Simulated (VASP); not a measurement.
These are PBE GGA, VASP's PBE PAW potentials (set 64) (plane waves; VASP) values and carry that method's errors.

Input for VASP

INCAR:
```
SYSTEM = PbO2
PREC = Accurate; ENCUT = 520; LREAL = .FALSE.
LASPH = .TRUE.; ICHARG = 11
EDIFF = 1E-7; NELM = 100; ALGO = Normal
LMAXMIX = 4
ISMEAR = 0; SIGMA = 0.05
GGA = PE
LWAVE = .FALSE.; LCHARG = .FALSE.; LORBIT = 11
```

File POSCAR:
```
PbO2
1
    5.0687934908    -0.0000000000     0.0000000000
   -0.0000000000     5.0687934908     0.0000000000
    0.0000000000     0.0000000000     3.4552715652
Pb O
2 4
Direct
  1.0000000000   1.0000000000   0.0000000000
  0.5000000000   0.5000000000   0.5000000000
  0.3077796410   0.3077796410   0.0000000000
  0.8077796410   0.1922203590   0.5000000000
  0.1922203590   0.8077796410   0.5000000000
  0.6922203590   0.6922203590   1.0000000000
```

KPOINTS:
```
k-points along high-symmetry lines
10
Line-mode
Reciprocal
  0.000000   0.000000   0.000000 ! GAMMA
  0.000000   0.500000   0.000000 ! X

  0.000000   0.500000   0.000000 ! X
  0.500000   0.500000   0.000000 ! M

  0.500000   0.500000   0.000000 ! M
  0.000000   0.000000   0.000000 ! GAMMA

  0.000000   0.000000   0.000000 ! GAMMA
  0.000000   0.000000   0.500000 ! Z

  0.000000   0.000000   0.500000 ! Z
  0.000000   0.500000   0.500000 ! R

  0.000000   0.500000   0.500000 ! R
  0.500000   0.500000   0.500000 ! A

  0.500000   0.500000   0.500000 ! A
  0.000000   0.000000   0.500000 ! Z

  0.000000   0.500000   0.000000 ! X
  0.000000   0.500000   0.500000 ! R

  0.500000   0.500000   0.000000 ! M
  0.500000   0.500000   0.500000 ! A
```

POTCAR, in this order: Pb_d O (PBE.64 set). Program: vasp_std. Read from the step before: CHGCAR.

Output

OSZICAR:
```
       N       E                     dE             d eps       ncg     rms          rms(c)
DAV:   1     0.669816339563E+03    0.66982E+03   -0.26412E+04  5580   0.204E+03
DAV:   2     0.610789770008E+02   -0.60874E+03   -0.59064E+03  6103   0.551E+02
DAV:   3    -0.274891261416E+02   -0.88568E+02   -0.86547E+02  7211   0.227E+02
DAV:   4    -0.315095017308E+02   -0.40204E+01   -0.40012E+01  6517   0.509E+01
DAV:   5    -0.316867622725E+02   -0.17726E+00   -0.17719E+00  7775   0.106E+01
DAV:   6    -0.316923499310E+02   -0.55877E-02   -0.55876E-02  7111   0.173E+00
DAV:   7    -0.316925576731E+02   -0.20774E-03   -0.20774E-03  8093   0.274E-01
DAV:   8    -0.316925593542E+02   -0.16812E-05   -0.16809E-05  7108   0.276E-02
DAV:   9    -0.316925593869E+02   -0.32622E-07   -0.33233E-07  6033   0.417E-03
   1 F= -.31692559E+02 E0= -.31692037E+02  d E =-.104462E-02
```

**OUTCAR**
```
 val. band max:        3.6825505961   @ k =   0.0000   0.0000   0.1667

 cond. band min:       3.7571283071   @ k =   0.1111   0.1111   0.0000



 k-point     1 :       0.0000    0.0000    0.0000
  band No.  band energies     occupation
      1     -14.2319      2.00000
      2     -14.1956      2.00000
      3     -12.6337      2.00000
      4     -12.6337      2.00000
      5     -11.7635      2.00000
      6     -11.6103      2.00000
      7     -11.5764      2.00000
      8     -11.5764      2.00000
      9     -11.4327      2.00000
     10     -11.3436      2.00000
     11     -11.3135      2.00000
     12     -11.2775      2.00000
     13     -11.2775      2.00000
     14      -9.3441      2.00000
     15      -4.1800      2.00000
     16       0.5647      2.00000
     17       0.6259      2.00000
     18       0.6259      2.00000
     19       1.4498      2.00000
     20       1.8295      2.00000
     21       2.0490      2.00000
     22       2.9896      2.00000
     23       3.1046      2.00000
     24       3.1046      2.00000
     25       3.2043      2.00000
     26       3.2043      2.00000
     27       3.8426      0.00064
     28       7.6061      0.00000
     29       9.4681      0.00000
     30       9.4681      0.00000
     31      13.3268      0.00000

 k-point     2 :       0.0000    0.0556    0.0000
  band No.  band energies     occupation
      1     -14.2246      2.00000
      2     -14.1907      2.00000
      3     -12.6683      2.00000
      4     -12.6500      2.00000
      5     -11.7253      2.00000
      6     -11.6054      2.00000
      7     -11.5760      2.00000
      8     -11.5760      2.00000
      9     -11.4316      2.00000
     10     -11.3393      2.00000
     11     -11.3142      2.00000
     12     -11.2779      2.00000
     13     -11.2779      2.00000
     14      -9.3553      2.00000
     15      -4.1610      2.00000
     16       0.4519      2.00000
     17       0.5749      2.00000
     18       0.6392      2.00000
...
```

The band edges are read only at the sampled points, ten per segment. Bands that cross between two points would look gapped, so the separation of about 0.07 eV doesn't show that PBE gives PbO2 a gap; it may well be a semimetal at this level. The density is held fixed in this step, so its total energy and stress have no physical meaning. Unless said otherwise, spin-orbit coupling is left out, though it shifts the bands of the heavy elements here.

The compound is PbO2 in the rutile structure. It was relaxed first, which changed the volume by +6 %.
